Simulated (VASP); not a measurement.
# Molecules on zinc-blende InP(110), part 3 of 3

Do small molecules bind whole or split on this face, and how strongly? Model: zinc-blende InP(110), 2 x 1, eight layers.

VASP 6.6.1, plane waves and PAW; the level of theory is named at each step.

So far: The starting structure; Relax the state, PBE; Potential of the state, PBE; Free molecule: H2O, PBE.

### 7. Other level, r2SCAN+rVV10

The geometry is held, and the energy is taken at another level.

Level: r2SCAN with rVV10; plane waves and PAW (In_d, P, O, H).

System, named by how it was started: H2O split on zinc-blende InP(110), 2 x 1, eight layers. The cell holds 35 atoms: 16 In, 16 P, 1 O and 2 H. Its edges and angles: a = 8.400 Å, b = 5.939 Å, c = 31.295 Å, α = 90.0°, β = 90.0°, γ = 90.0°. It derives from InP. Vacuum lies along c.

Input file INCAR:

```
SYSTEM = In16P16H2O
PREC = Normal
ENCUT = 400
EDIFF = 1E-05
NELM = 120
ISMEAR = 0
SIGMA = 0.05
LREAL = Auto
ALGO = Normal
METAGGA = R2SCAN
LUSE_VDW = .TRUE.
IVDW_NL = 2
BPARAM = 11.95
CPARAM = 0.0093
LASPH = .TRUE.
NBANDS = 172
LORBIT = 11
LWAVE = .FALSE.
LCHARG = .FALSE.
NCORE = 4
IDIPOL = 3
LDIPOL = .TRUE.
DIPOL = 0.5 0.5 0.484
ISYM = 0
```

Input file POSCAR:

```
In16P16H2O
1.0
    8.3996196310      0.0000000000      0.0000000000
    0.0000000000      5.9394280000      0.0000000000
    0.0000000000      0.0000000000     31.2949659680
In P O H
16 16 1 2
Direct
    0.0003045807      0.0597286687      0.2409011440
    0.0023227978      0.9953440301      0.3609597238
    0.0015130717      0.9989189004      0.4930956773
    0.0069993948      0.0184470296      0.6249023218
    0.5003386505      0.0596016705      0.2410517368
    0.5025454861      0.9956765014      0.3610349492
    0.5011899842      0.0010197079      0.4932795256
    0.4930459789      0.9877243217      0.6283667107
    0.2504802897      0.4887221791      0.2903488038
    0.2538633798      0.4965558819      0.4251988582
    0.2543086148      0.5023503836      0.5579034456
    0.2679641745      0.5082504924      0.6930474306
    0.7508191772      0.4895901608      0.2904611235
    0.7539660370      0.4973599447      0.4253064998
    0.7525993535      0.5011145662      0.5578729338
    0.7291275494      0.5600519535      0.6784125009
    0.2504986815      0.2693424656      0.2193154265
    0.2523255432      0.2449948583      0.3588583716
    0.2512327611      0.2479375960      0.4919741270
    0.2566003071      0.2597866166      0.6251213125
    0.7502747195      0.2697179852      0.2194672776
    0.7524829838      0.2455077995      0.3589860293
    0.7523515815      0.2474870170      0.4919899769
    0.7453510257      0.2440775835      0.6246355509
    0.0010476049      0.7386795902      0.2942432928
    0.0037491021      0.7447491059      0.4269513676
    0.0026469164      0.7512387690      0.5597730867
    0.0030330788      0.7382035040      0.6874819463
    0.5005818877      0.7382931886      0.2943761146
    0.5036845005      0.7450531459      0.4271650119
    0.5034066762      0.7505794813      0.5595364284
    0.4972282638      0.7882316570      0.7017888007
    0.2054108985      0.2828328011      0.7397941784
    0.9919442313      0.8855782128      0.7233010289
    0.2958867015      0.2331748300      0.7568312983
```

Input file KPOINTS:

```
Automatic mesh
0
Monkhorst-Pack
2 2 1
0 0 0
```

PAW data sets: In_d, P, O and H (PBE family, release 64).

Run with:

```bash
mpirun -np 4 vasp_std
```

The program printed:

```text
[banner, memory and clock lines left out]
running    4 mpi-ranks, on    1 nodes
[...]
|                                                                             |
|               ----> ADVICE to this user running VASP <----                  |
|                                                                             |
|     You have switched on vdW-DFT.                                           |
|     This routine was written and supplied by Jiri Klimes. We recommend      |
|     that you carefully read and cite the following publications:            |
|       J. Klimes, D.R. Bowler, A. Michelides                                 |
|          J. Phys.: Cond Matt. 22 022201 (2010)                              |
|       J. Klimes, D.R. Bowler, A. Michelides                                 |
|          Phys. Rev. B. 83, 195131 (2011)                                    |
|     and references therein.                                                 |
|                                                                             |

[...]
DAV:  20    -0.519569763619E+03   -0.42500E-03   -0.12460E-04   584   0.265E-02    0.468E-03
Total rVV10 correction in eV:      8.8319194   328.2134817
DAV:  21    -0.519569857305E+03   -0.93686E-04   -0.11879E-05   528   0.109E-02    0.486E-03
Total rVV10 correction in eV:      8.8318851   328.2134858
DAV:  22    -0.519569906369E+03   -0.49064E-04   -0.34294E-06   432   0.807E-03    0.325E-03
Total rVV10 correction in eV:      8.8318076   328.2134973
DAV:  23    -0.519569962567E+03   -0.56198E-04   -0.69246E-06   480   0.929E-03    0.291E-03
Total rVV10 correction in eV:      8.8317761   328.2135153
DAV:  24    -0.519569974243E+03   -0.11676E-04   -0.14525E-06   440   0.599E-03    0.226E-03
Total rVV10 correction in eV:      8.8317484   328.2135183
DAV:  25    -0.519569990905E+03   -0.16662E-04   -0.26044E-06   416   0.568E-03    0.159E-03
Total rVV10 correction in eV:      8.8316946   328.2135373
DAV:  26    -0.519570005359E+03   -0.14454E-04   -0.23551E-06   432   0.558E-03    0.126E-03
Total rVV10 correction in eV:      8.8316926   328.2135350
DAV:  27    -0.519570012280E+03   -0.69218E-05   -0.11454E-06   424   0.380E-03
Total rVV10 correction in eV:      8.8316701   328.2135404
Total rVV10 correction in eV:      8.8316770   328.2135354
   1 F= -.51957001E+03 E0= -.51957001E+03  d E =-.261300E-13
```

Wall time 7.6 min (4 MPI ranks of Intel Xeon 6975P-C (Granite Rapids), shared host); peak memory 1.9 GiB.

OUTCAR, selected parts (step 7):

```text
  Total      -14.0493822     -9.5150647     -4.1151773     -0.3939607     -0.9312492      0.0845646
  in kB      -14.4174709     -9.7643559     -4.2229934     -0.4042823     -0.9556476      0.0867802
  external PRESSURE =      -9.4682734 kB  Pullay stress =       0.0000000 kB

 POSITION                                       TOTAL-FORCE (eV/Angst)
 -----------------------------------------------------------------------------------
      0.00256      0.35475      7.53899        -0.001019      0.066585     -0.024158
      0.01951      5.91177     11.29622        -0.002978     -0.012947     -0.010324
      0.01271      5.93301     15.43141        -0.004253      0.004575      0.003236
      0.05879      0.10956     19.55630         0.023840     -0.025301      0.031372
      4.20265      0.35400      7.54371        -0.001217      0.065925     -0.033454
      4.22119      5.91375     11.29858        -0.006128     -0.015783     -0.005186
      4.20981      0.00606     15.43717        -0.004348     -0.008022      0.015937
      4.14140      5.86652     19.66471        -0.026765      0.026578      0.045391
      2.10394      2.90273      9.08646        -0.000963      0.025830     -0.048728
      2.13236      2.94926     13.30658        -0.003526      0.018947      0.010333
      2.13610      2.98367     17.45957        -0.012758     -0.000139      0.011620
      2.25080      3.01872     21.68890        -0.061741     -0.124669      0.139717
      6.30660      2.90789      9.08997        -0.006899      0.002080     -0.053902
      6.33303      2.95403     13.30995        -0.008684      0.002356      0.004857
[...]
-----------------------------------------------------------------------------------
    total drift:                               -0.130880     -0.217864      0.033473

  FREE ENERGIE OF THE ION-ELECTRON SYSTEM (eV)
  ---------------------------------------------------
  free  energy   TOTEN  =      -519.5700122804 eV

  energy  without entropy=     -519.5700122804  energy(sigma->0) =     -519.57001228

[... 2 parts as in an earlier step ...]

[... 1 further part left out ...]
[key lines of the parts left out:]
E-fermi :  -0.0568
```

Numbers from this step:

```
energy(sigma→0) of the program : -519.5700 eV
```

### 8. The energy by hand

For “H2O, split”, from the relaxed energies at PBE+D3(BJ): [-154.197 − (-139.478) − (1) × (-14.245)] = -0.47 eV.

### 9. All members

The other members went through these steps as far as the tables show, with one cutoff; 43 runs are not shown, of which 11 ended short or failed. The session took 38 core hours (wall time by ranks) on a shared machine.

Adsorption energy against the free molecule; static energies, no zero-point or thermal terms; gaps and levels are left out, since the shifted mesh misses the zone centre.

| state | from state | gas taken up (+) or given off (-) | energy, PBE+D3(BJ) (eV) | energy, r2SCAN+rVV10 (eV) |
| --- | --- | --- | --- | --- |
| clean |  |  |  |  |
| H2O, whole | clean | +1 H2O | -0.75 | -0.85 |
| H2O, split | clean | +1 H2O | -0.47 | -0.62 |
| HF, whole | clean | +1 HF | -0.31 | -0.36 |
| HF, split | clean | +1 HF | -0.97 | -1.14 |
| HCl, whole | clean | +1 HCl | -0.30 | -0.31 |
| HCl, split | clean | +1 HCl | -1.49 | -1.64 |
| NH3, split | clean | +1 NH3 | -0.13 | -0.23 |
| H2S, whole | clean | +1 H2S | -0.79 | -0.79 |
| H2S, split | clean | +1 H2S | -1.07 | -1.14 |

A blank entry does not apply, was not run or did not finish.

| state | nearest pair between the added atoms and the rest | its distance (Å) | residual force where the relaxation ended short (eV/Å) |
| --- | --- | --- | --- |
| clean |  |  |  |
| H2O, whole | O-In | 2.42 | 0.09 |
| H2O, split | H-P | 1.43 |  |
| HF, whole | H-P | 2.37 |  |
| HF, split | H-P | 1.42 |  |
| HCl, whole | H-P | 2.46 |  |
| HCl, split | H-P | 1.42 |  |
| NH3, split | H-P | 1.43 | 0.07 |
| H2S, whole | H-P | 2.36 |  |
| H2S, split | H-P | 1.42 |  |

### 10. Summary of results

```yaml
h2o_whole: binding -0.75 eV
h2o_split: binding -0.47 eV
hf_whole: binding -0.31 eV
hf_split: binding -0.97 eV
hcl_whole: binding -0.30 eV
hcl_split: binding -1.49 eV
nh3_split: binding -0.13 eV
h2s_whole: binding -0.79 eV
h2s_split: binding -1.07 eV
```

At PBE+D3(BJ), taking the lower tabled end of each molecule, HCl binds most strongly (-1.49 eV) and, of those with both ends, H2O least (-0.75 eV). The split start ends lower for HF, HCl and H2S. The whole start ends lower for H2O. The names give the start; a molecule may split or join in the relaxation. r2SCAN+rVV10 on the same geometries moves the energies by -0.18 to 0.01 eV. Begun but not finished, and so missing from tables and rankings: NH3, whole. Relaxations that ended short were kept, and marked by their residual force, under a picked 0.12 eV/Å. Energies that differ by a few hundredths of an eV are ties at this force threshold. One start was relaxed for each state, in a small cell at high coverage; entropy of the gases, which favours steps that give off gas, is left out.

[Lines on the potential files, build, host, timing and source positions are cut from VASP's logs without a mark.]

[Logs are printed without paths, hosts, clocks, repeated set-up lines and the standing remarks that a program may print on its own settings, such as how far it seeks lower states.]

[Hosts, paths, dates, database ids (printed as entryN), source tags and the programs' standing remarks are cut or masked in the printed files.]

[In band tables of VASP the shares of atoms and orbitals are scaled to a sum of 1 inside the atoms' spheres.]
